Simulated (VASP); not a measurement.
# VASP inputs for LuScO3 (strained cubic perovskite)

INCAR

```
NSW = 0
LELF = .TRUE.
PREC = Accurate
METAGGA = R2SCAN
ISMEAR = 0
SIGMA = 0.01
LREAL = .FALSE.
NELM = 120
LASPH = .TRUE.
LCHARG = .TRUE.
ENCUT = 520
IBRION = -1
LWAVE = .FALSE.
NBANDS = 27
EDIFF = 1E-7
ALGO = Normal
ISIF = 2
```

KPOINTS

```
KPOINTS created by Atomic Simulation Environment
0
Gamma
6 6 6
0 0 0
```

KPOINTS_OPT

```
special points
4
Reciprocal
0.0000000000 0.0000000000 0.0000000000 1
0.0000000000 0.5000000000 0.0000000000 1
0.5000000000 0.5000000000 0.0000000000 1
0.5000000000 0.5000000000 0.5000000000 1
```

POSCAR

```
Lu Sc O
 1.0000000000000000
     3.9061131007999998    0.0000000000000000    0.0000000000000000
     0.0000000000000000    3.9061131007999998    0.0000000000000000
     0.0000000000000000    0.0000000000000000    3.9892086330000001
 Lu  Sc  O
   1   1   3
Cartesian
  0.0000000000000000  0.0000000000000000  0.0000000000000000
  1.9530565503999997  1.9530565503999997  1.9946043165000000
  1.9530565503999997  1.9530565503999997  0.0000000000000000
  1.9530565503999997  0.0000000000000000  1.9946043165000000
  0.0000000000000000  1.9530565503999997  1.9946043165000000
```

VASP ran with the recommended PBE PAW datasets (38 valence electrons in the cell).

Problem. What does this run give?

Solution. gap between bands v and c 2.98 eV; least direct gap 2.98 eV; pressure 5.0 GPa.

Band v is the last that the valence electrons fill when counted band by band, and c is the next. Levels in eV from the top of v:

```
point    v−1      v     c   c+1
    Γ   0.00   0.00  2.98  3.05
    X  -0.40  -0.25  4.73  4.91
    M  -0.92  -0.17  5.03  5.18
    R  -0.16  -0.01  4.46  4.46
```

Cost: the r2SCAN single point behind this (5 atoms in its input) took 4 min of wall time on one MPI rank of Intel Xeon Platinum 8488C. The command was `mpirun -np 1 vasp_std`. The host was shared, so the time is rough.
